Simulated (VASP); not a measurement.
Input for VASP

### INCAR
```
SYSTEM = Mn2Sb
PREC = Accurate
ENCUT = 300
EDIFF = 1E-6
NELM = 100
ALGO = Normal
LREAL = .FALSE.
LASPH = .TRUE.
ISMEAR = 0
SIGMA = 0.1
GGA = PS
LMAXMIX = 4
LWAVE = .FALSE.
LCHARG = .FALSE.
ISIF = 2
ISPIN = 2
MAGMOM = 4.0 4.0 4.0 4.0 0.0 0.0
LORBIT = 11
```

**KPOINTS**
```
K-points
0
G
 3 3 2
```

POSCAR:
```
Mn2Sb
1.0
  4.0780000000   0.0000000000   0.0000000000
  0.0000000000   4.0780000000   0.0000000000
  0.0000000000   0.0000000000   6.5570000000
Mn Sb
4 2
Cart
 -0.0241662280  -0.0505672000  -0.0203529280
  2.0007524380   1.9921560140  -0.0340636150
  2.1182151500   0.0400418820   1.9298300120
 -0.0756469000   2.0317656280   4.6512866340
  2.0821941760   0.0624871940   4.7385603040
  0.0156513640   2.0411164820   1.8487461500
```

POTCAR, in this order: Mn_pv Sb (PBE.64 set). Program: vasp_std.

### Question
Translate this PBEsol calculation to the unnamed code.

### Answer
One equivalent input (not run):
Unnamed-code input:
```yaml
crystal:
  lattice:
    - [4.0780000, 0.0000000, 0.0000000]
    - [0.0000000, 4.0780000, 0.0000000]
    - [0.0000000, 0.0000000, 6.5570000]
  atoms:
    - { symbol: Mn, position: [-0.0059260, -0.0124000, -0.0031040], spin: 4 }
    - { symbol: Mn, position: [0.4906210, 0.4885130, -0.0051950], spin: 4 }
    - { symbol: Mn, position: [0.5194250, 0.0098190, 0.2943160], spin: 4 }
    - { symbol: Mn, position: [-0.0185500, 0.4982260, 0.7093620], spin: 4 }
    - { symbol: Sb, position: [0.5105920, 0.0153230, 0.7226720] }
    - { symbol: Sb, position: [0.0038380, 0.5005190, 0.2819500] }
kpoints:
  mp_grid: { grid: [3, 3, 2] }
hamiltonian:
  xc: pbesol
  pseudopotentials: { kind: paw }
magnetization: { spin_polarized: true }
scf:
  occupations: { method: gaussian, width: 0.1 }
  max_iter: 100
output: { forces: true, stress: true, eigenvalues: true }
```
Limits of the translation: each code has its own PAW files, so the cut-off isn't converted (ENCUT is set for VASP's; basis.ecutwfc is left out, and the unnamed code then takes the one that its files recommend); the unnamed code stops its SCF on the density residual and VASP on the energy change (EDIFF).

The structure comes from a measured Mn2Sb entry (P4/nmm) of the Crystallography Open Database, whose conditions weren't checked. The cell was not relaxed at this level, atoms are displaced from their ideal sites. The k-mesh is coarse (spacing up to 0.51 per Å, 2π included), so the numbers may not be converged in it.
